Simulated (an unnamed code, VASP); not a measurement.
# B6H10N6O5 in two plane-wave programs, part 2 of 2

Wanted: the spread between two codes on one cell, functional and k mesh. The cell is taken from a series of runs on this material, whose earlier steps may have relaxed, scaled, displaced or heated it; both programs get it as it stands.

VASP 6.6.1 and the unnamed code.

So far: Starting point; VASP: single point, PBEsol; the unnamed code: single point, PBEsol.

## Step 4: Comparison

Known differences besides the potentials themselves: the cutoff is 420 eV in the unnamed code and 520 eV in VASP (PREC = Accurate, projectors in real space); the unnamed code makes its cores anew for this functional, VASP keeps those of its PBE data sets. Total energies have different zeros and are not compared.

The two programs side by side:

| quantity | unnamed code | VASP | difference |
| --- | --- | --- | --- |
| gap on the k mesh (eV) | 4.118 | 4.110 | +0.009 |

Forces on 10 of the 135 atoms, those with the largest forces and the largest differences (eV/Å; atoms numbered as in POSCAR):

| atom | unnamed code x, y, z | VASP x, y, z |
| --- | --- | --- |
| H89 | 0.183, 0.629, -1.416 | 0.184, 0.579, -1.326 |
| H90 | -0.847, -0.241, 1.145 | -0.774, -0.225, 1.068 |
| H95 | 0.247, 0.234, -1.562 | 0.233, 0.206, -1.463 |
| H97 | 0.604, -1.277, -0.652 | 0.564, -1.194, -0.612 |
| H104 | -0.143, -0.041, -0.458 | -0.175, -0.170, -0.480 |
| H112 | -0.044, 0.796, -0.242 | 0.080, 0.806, -0.196 |
| H116 | 1.035, -0.119, 1.054 | 0.949, -0.114, 0.982 |
| H117 | -0.436, 0.328, -0.202 | -0.337, 0.399, -0.154 |
| H124 | -0.412, 0.660, 1.221 | -0.395, 0.609, 1.129 |
| H130 | 1.349, -0.290, -0.489 | 1.247, -0.273, -0.461 |

The forces differ by 43 meV/Å r.m.s., which is 11.1 % of the r.m.s. force of 0.386 eV/Å (both taken over all components). A gap on the mesh is an upper bound, since the band edges may lie between its points. Where the cell holds vacuum, a pressure given here is an average over it and none of the material.

## Step 5: Summary of results

| Quantity | Value |
| --- | --- |
| r.m.s. force difference (single point, PBEsol) | 11 % of the r.m.s. force |

**Reading.** The r.m.s. force difference is 11 % of the r.m.s. force (single point, PBEsol), beyond the 3 % picked in this series as the mark of a large difference. What causes the difference of the single point, PBEsol pair stays open here. How closely two codes agree says nothing of how well the functional describes the real material.

Run times and hardware (SCF, PBEsol, B6H10N6O5, 135 atoms, k-mesh 1×1×1), on shared hosts:

| program | cutoff | hardware | wall time |
| --- | --- | --- | --- |
| VASP | 520 eV | 1 × NVIDIA H100 80GB HBM3 (shared with other runs) with 1 MPI rank × 3 threads of AMD EPYC 7R13 (Zen 3) | not given |
| unnamed code | 420 eV | 4 threads of Intel Xeon 6975P-C (Granite Rapids) | 9.6 s |

[Hosts, paths, dates, database ids (printed as entryN), source tags and the programs' standing remarks are cut or masked in the printed files.]

[VASP runs that did not converge can be left out without a line of their own.]
